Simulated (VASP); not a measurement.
Given:

```
ZnS
1.0
    1.90070    -3.29210     0.00000
    1.90070     3.29210     0.00000
    0.00000     0.00000     6.22874
Zn S
2 2
Direct
  0.66667   0.33333   0.50007
  0.33333   0.66667   0.00007
  0.66667   0.33333   0.87493
  0.33333   0.66667   0.37493
```

These are r2SCAN meta-GGA, VASP's PBE PAW potentials (set 64) (plane waves; VASP) values and carry that method's errors. Settings: 400 eV cut-off, 8×8×4 Γ-centred mesh, tetrahedra with Blöchl corrections, potentials Zn S.

The cores are frozen, which limits the accuracy of field gradients.

Task: Give the principal components of the electric field gradient (V/Å²) and the asymmetry η at each nucleus.

Result: 
```json
[
 {"atom": "Zn1", "Vxx": "-0.5", "Vyy": "-0.5", "Vzz": "1.0", "η": "0.01"},
 {"atom": "Zn2", "Vxx": "-0.5", "Vyy": "-0.5", "Vzz": "1.0", "η": "0.01"},
 {"atom": "S3", "Vxx": "-1.1", "Vyy": "-1.1", "Vzz": "2.3", "η": "0.00"},
 {"atom": "S4", "Vxx": "-1.1", "Vyy": "-1.1", "Vzz": "2.3", "η": "0.00"}
]
```

The compound is ZnS in the wurtzite structure, the high-temperature form. It was relaxed first. Each atom sits on a threefold axis, so η is zero by symmetry; the 0.01 at Zn is numerical noise.
